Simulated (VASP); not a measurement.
Consider the following.

```
CELL_PARAMETERS angstrom
      0.00000     3.24450     3.24450
      3.24450     0.00000     3.24450
      3.24450     3.24450     0.00000
ATOMIC_POSITIONS crystal
  Sn 0.00000 0.00000 0.00000
  Sn 0.25000 0.25000 0.25000
```

These are PBE GGA, VASP's PBE PAW potentials (set 64) (plane waves; VASP 6.6.1) values and carry that method's errors. Settings: 520 eV cut-off, 6×6×6 Γ-centred mesh, Gaussian smearing of 0.050 eV, potentials Sn_d.

Energy and stress use the plane-wave basis of the starting cell.

Task: The ions, cell shape and volume are relaxed. What does this cell relax into?

Result: 
```
CELL_PARAMETERS angstrom
      0.00000     3.32689     3.32689
      3.32689     0.00000     3.32689
      3.32689     3.32689     0.00000
ATOMIC_POSITIONS crystal
  Sn 0.00000 0.00000 0.00000
  Sn 0.25000 0.25000 0.25000
```
Space group Fd-3m (227), at a tolerance of 0.03 Å.

Task: How do energy and volume change from the first to the last step?

Result: The energy (σ→0) changes by -25.5 meV/atom and the volume by +7.8 %, in 3 ionic steps.

```csv
step,E(σ→0) (eV),max force (eV/Å),pressure (GPa),volume (Å³)
1,-7.6076,0.000,3.29,68.31
2,-7.6539,0.000,-0.83,75.47
3,-7.6586,0.000,-0.01,73.65
```

The crystal is elemental Sn in the diamond structure, grey tin, stable below 13 °C. This run relaxes it. Symmetry was kept, so distortions that lower it aren't found.
